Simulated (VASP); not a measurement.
Data:

```xyz
10
Lattice="3.9589 0.0000 0.0000 0.0000 3.9589 0.0000 0.0000 0.0000 20.6898" Properties=species:S:1:pos:R:3 pbc="T T T"
Ti     1.9794     1.9794     9.2327
Ti     1.9794     1.9794    13.3827
Pb     0.0000     0.0000     7.0000
Pb     0.0000     0.0000    11.1500
O      1.9794     1.9794     7.4648
O      0.0000     1.9794     9.5398
O      1.9794     0.0000     9.5398
O      1.9794     1.9794    11.6148
O      0.0000     1.9794    13.6898
O      1.9794     0.0000    13.6898
```

The numbers are results of PBE GGA, VASP's PBE PAW potentials (set 64) (plane waves; VASP), not measurements. Settings: 400 eV cut-off, 5×5×1 Γ-centred mesh, Gaussian smearing of 0.050 eV, potentials Ti_sv Pb_d O.

The cell holds a wide vacuum, so values per volume refer to the whole cell.

**Question.** Give the energies of bands 37 to 50 at the high-symmetry points, in eV from the Fermi level.

**Answer.** 
| band | Γ | X | M |
|---|---|---|---|
| 37 | -2.61 | -2.67 | -3.22 |
| 38 | -2.61 | -2.42 | -2.69 |
| 39 | -2.03 | -1.62 | -2.69 |
| 40 | -2.03 | -1.54 | -2.69 |
| 41 | -1.55 | -1.50 | -1.86 |
| 42 | -0.58 | -1.25 | -0.68 |
| 43 | -0.12 | -0.73 | -0.68 |
| 44 | -0.07 | -0.60 | 0.69 |
| 45 | -0.07 | -0.45 | 0.81 |
| 46 | 0.28 | 0.57 | 0.81 |
| 47 | 1.57 | 1.60 | 0.96 |
| 48 | 1.57 | 1.69 | 2.14 |
| 49 | 2.46 | 2.09 | 2.40 |
| 50 | 2.48 | 2.74 | 2.40 |

It has no gap at this level: it comes out as a metal or semimetal.

The cell is a sheet with vacuum, built from a generated structure.
